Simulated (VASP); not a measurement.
An input for Quantum ESPRESSO's pw.x (written as the equivalent of a VASP run, and not itself run):

```
&CONTROL
  calculation = 'scf'
  pseudo_dir = './pseudo'
  outdir = './out'
  tprnfor = .true.
  tstress = .true.
/
&SYSTEM
  ibrav = 0
  nat = 2
  ntyp = 2
  ecutwfc = 60.3
  occupations = 'tetrahedra'
  input_dft = 'vdw-df2'
/
&ELECTRONS
  conv_thr = 7.3e-09
  electron_maxstep = 100
/
ATOMIC_SPECIES
  Tl 204.380 Tl.upf
  Br 79.904 Br.upf
CELL_PARAMETERS angstrom
     4.1498586    0.0000000    0.0000000
     0.0000000    4.1498586    0.0000000
     0.0000000    0.0000000    4.1498586
ATOMIC_POSITIONS crystal
  Tl   0.0000000  0.0000000  0.0000000
  Br   0.5000000  0.5000000  0.5000000
K_POINTS automatic
  7 7 7 0 0 0
```

Question: Translate this input to VASP (INCAR, KPOINTS, POSCAR, choice of POTCAR).

Answer: One answer among several that fit: 
File KPOINTS:
```
Automatic mesh
0
Gamma
7 7 7
0 0 0
```

**INCAR**
```
AGGAC = 0.0
ALGO = Normal
EDIFF = 1E-7
ENCUT = 520
GGA = ML
ISIF = 2
ISMEAR = -5
LASPH = .True.
LCHARG = .True.
LMAXMIX = 4
LORBIT = 11
LREAL = .False.
LUSE_VDW = .True.
LWAVE = .False.
NEDOS = 601
NELM = 100
PREC = Accurate
SYSTEM = TlBr
ZAB_VDW = -1.8867
```

File POSCAR:
```
TlBr
1.0
  4.1498586258   0.0000000000   0.0000000000
  0.0000000000   4.1498586258   0.0000000000
  0.0000000000   0.0000000000   4.1498586258
Tl Br
1 1
direct
  0.0000000000   0.0000000000   0.0000000000
  0.5000000000   0.5000000000   0.5000000000
```

POTCAR, in this order: Tl_d Br (PBE.64 set). Program: vasp_std.

What does not carry over: the potentials are each code's own (VASP's PAW set, PseudoDojo norm-conserving files in pw.x), so ENCUT and ecutwfc are chosen apart and not converted; conv_thr bounds pw.x's estimated SCF error, while EDIFF bounds the energy change between steps.

The compound is TlBr in the CsCl type structure. It was relaxed first, which changed the volume by +13 %.
